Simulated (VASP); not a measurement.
Wanted: the native input for a VASP 6.6.1 run.

```yaml
Task: single point
Functional: PBE
Potentials_or_basis: VASP PAW PBE potentials, release 64 (Ge_d, I)
Cutoff: 520 eV
k_mesh: 9 × 9 × 2
Occupations: fermi-dirac, width 0.05 eV
Spin: no spin polarisation
Further_INCAR_settings: ALGO = Normal; EDIFF = 1e-07; NBANDS = 40
```

The structure of Ge4I lies in POSCAR:

```
Ge4I
1.0
    2.7916241300     -1.7044635600      0.0000000000
    2.7916241300      1.7044635600      0.0000000000
   -0.4399820000      0.0000000000     13.3041643900
Ge I
4 1
Direct
    0.5664407000      0.5664407000      0.7907624200
    0.2110909700      0.2110909700      0.5967549100
    0.7889090300      0.7889090300      0.4032450900
    0.4335593000      0.4335593000      0.2092375800
    0.0000000000      0.0000000000      0.0000000000
```

The cell was built by a generator and needn't be a form met in nature.

These files were run (other wordings do the same):

INCAR

```
PREC = Accurate
ENCUT = 520
EDIFF = 1E-7
ISMEAR = -1
SIGMA = 0.05
LREAL = F
LASPH = T
NELM = 100
ALGO = Normal
ISIF = 2
LWAVE = F
LCHARG = F
GGA = PE
NBANDS = 40
```

KPOINTS

```
regular mesh
0
Gamma
  9 9 2
```

Potentials or basis: VASP PAW PBE potentials, release 64 (Ge_d, I).

Run with:

```bash
$ cat potpaw_PBE.64/Ge_d/POTCAR potpaw_PBE.64/I/POTCAR > POTCAR
$ mpirun -np 1 vasp_std > vasp.out
```

Results of the run:

| Item | Value |
| --- | --- |
| Pressure | -3.9 GPa |
| Largest force | 0.665 eV/Å |
| Band gap on the k mesh | none (metal or under the smearing width) |

Caveat: an odd number of electrons without spin polarisation forces a metal; a magnetic or distorted state may lie lower.

It took 3.6 min on 1 thread of Intel(R) Xeon(R) Platinum 8259CL CPU @ 2.50GHz (Skylake/Cascade Lake), with other jobs on the host, peak memory 0.35 GiB.
